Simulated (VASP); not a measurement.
OSZICAR of a VASP run on MoSeS:

OSZICAR:
```
       N       E                     dE             d eps       ncg     rms          rms(c)
DAV:   1     0.242065742690E+03    0.24207E+03   -0.13679E+04   352   0.124E+03
DAV:   2    -0.198978096311E+02   -0.26196E+03   -0.25725E+03   514   0.249E+02
DAV:   3    -0.435980044975E+02   -0.23700E+02   -0.23570E+02   446   0.838E+01
DAV:   4    -0.444051963025E+02   -0.80719E+00   -0.80569E+00   520   0.160E+01
DAV:   5    -0.444250828721E+02   -0.19887E-01   -0.19877E-01   476   0.256E+00    0.303E+01
DAV:   6    -0.424976136457E+02    0.19275E+01   -0.20967E+01   488   0.208E+01    0.113E+01
DAV:   7    -0.421497047920E+02    0.34791E+00   -0.11784E+01   490   0.179E+01    0.865E+00
DAV:   8    -0.417101421439E+02    0.43956E+00   -0.19820E+00   542   0.720E+00    0.190E+00
DAV:   9    -0.417140252640E+02   -0.38831E-02   -0.23826E-01   530   0.235E+00    0.543E-01
DAV:  10    -0.417097200345E+02    0.43052E-02   -0.29295E-02   522   0.889E-01    0.253E-01
DAV:  11    -0.417090253521E+02    0.69468E-03   -0.25979E-03   478   0.307E-01    0.854E-02
DAV:  12    -0.417088110054E+02    0.21435E-03   -0.10886E-03   518   0.152E-01    0.597E-02
DAV:  13    -0.417087179182E+02    0.93087E-04   -0.16472E-04   426   0.656E-02    0.369E-02
DAV:  14    -0.417086003685E+02    0.11755E-03   -0.19530E-04   448   0.711E-02    0.212E-02
DAV:  15    -0.417085901992E+02    0.10169E-04   -0.57149E-05   444   0.378E-02    0.104E-02
DAV:  16    -0.417086576844E+02   -0.67485E-04   -0.11855E-05   496   0.185E-02    0.885E-03
DAV:  17    -0.417087494823E+02   -0.91798E-04   -0.20948E-05   412   0.205E-02    0.840E-03
DAV:  18    -0.417087855610E+02   -0.36079E-04   -0.35016E-06   402   0.889E-03    0.378E-03
DAV:  19    -0.417088573692E+02   -0.71808E-04   -0.44445E-06   392   0.987E-03    0.356E-03
DAV:  20    -0.417088818727E+02   -0.24503E-04   -0.10156E-06   306   0.570E-03    0.146E-03
DAV:  21    -0.417089006520E+02   -0.18779E-04   -0.79328E-07   314   0.319E-03    0.143E-03
DAV:  22    -0.417089108573E+02   -0.10205E-04   -0.66179E-07   320   0.240E-03    0.427E-04
DAV:  23    -0.417089131456E+02   -0.22883E-05   -0.11093E-07   266   0.123E-03    0.445E-04
DAV:  24    -0.417089137683E+02   -0.62277E-06   -0.53562E-08   266   0.783E-04
   1 F= -.41708914E+02 E0= -.41708914E+02  d E =-.417089E+02
```

### Question
Which electronic solver shows in the log?

### Answer
It is blocked Davidson (ALGO = Normal, or the opening steps of other solvers). The INCAR had ALGO = Normal.

### Question
Can the final energy be trusted as converged?

### Answer
The calculation finished and met its thresholds. It stopped with EDIFF = 1E-6, NELM = 100, NSW = 60 and EDIFFG = -0.02 after 1 ionic step (PBE GGA, plane waves, VASP's PBE PAW potentials (set 64)). The cell holds a wide vacuum, so values per volume refer to the whole cell.

The cell is a bilayer with vacuum, one MoS2 layer and one MoSe2 layer, not a Janus MoSSe monolayer. It was built from a database entry that may be metastable or hypothetical. PBE was run without a dispersion correction, so the spacing and binding between the layers can't be trusted, however well the run converged.
